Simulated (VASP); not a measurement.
Calculation: PBE GGA, VASP's PBE PAW potentials (set 64) (plane waves; VASP 6.6.1).

Gaps are without spin-orbit coupling.

```yaml
volume_per_atom: 25.20 Å^3/atom
band gap (over mesh and band path): 1.25 eV
smallest direct gap (over mesh and band path): 2.06 eV
hill_bulk_modulus: 19.5 GPa
hill_shear_modulus: 14.3 GPa
```

Task: Which relaxed crystal gives these values?
A. HfS2, P-3m1 (164)
B. NaI, Fm-3m (225)
C. Si, Fd-3m (227)
D. SrCl2, Fm-3m (225)

Result: A, HfS2, P-3m1 (164)
